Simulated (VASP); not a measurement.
All values below come from optB86b-vdW, VASP's PBE PAW potentials (set 64) (plane waves; VASP).

VASP input:

POSCAR:
```
PbI2
1
    2.2815251080    -3.9517175648    -0.0000000000
    2.2815251080     3.9517175648     0.0000000000
   -0.0000000000    -0.0000000000     7.0353460525
Pb I
1 2
Direct
  1.0000000000   1.0000000000   0.0000000000
  0.3333330000   0.6666670000   0.2693141489
  0.6666670000   0.3333330000   0.7306858511
```

INCAR:
```
# general
SYSTEM   = PbI2
PREC     = Accurate
ENCUT    = 520
LREAL    = .False.
LASPH    = .True.

# electronic loop
EDIFF    = 1E-6   # SCF stop (eV)
NELM     = 100
ALGO     = Normal   # blocked Davidson
LMAXMIX  = 4

# smearing
ISMEAR   = 0   # Gaussian
SIGMA    = 0.05   # width (eV)

# functional
GGA      = MK
LUSE_VDW = .True.
AGGAC    = 0.0
PARAM1   = 0.1234
PARAM2   = 1.0

# ions
IBRION   = 2   # conjugate gradients
NSW      = 60
ISIF     = 3   # ions, shape and volume
EDIFFG   = -0.02   # ionic stop

# output
LWAVE    = .False.
LCHARG   = .False.
```

File KPOINTS:
```
K-points
0
Gamma
5 5 3
```

POTCAR, in this order: Pb_d I (PBE.64 set). Program: vasp_std.

### Question
What will the output report for the number of irreducible k-points (NKPTS), largest plane-wave count, number of space-group operations, FFT grid (NGX, NGY, NGZ)?

### Answer

```yaml
number of irreducible k-points (NKPTS): 12
largest_plane_wave_count: 3440
number_of_space_group_operations: 12
FFT grid (NGX, NGY, NGZ): 36 × 36 × 54
```

The compound is PbI2 in the 1T layered structure. It was relaxed first. The start is the result of an earlier pass.
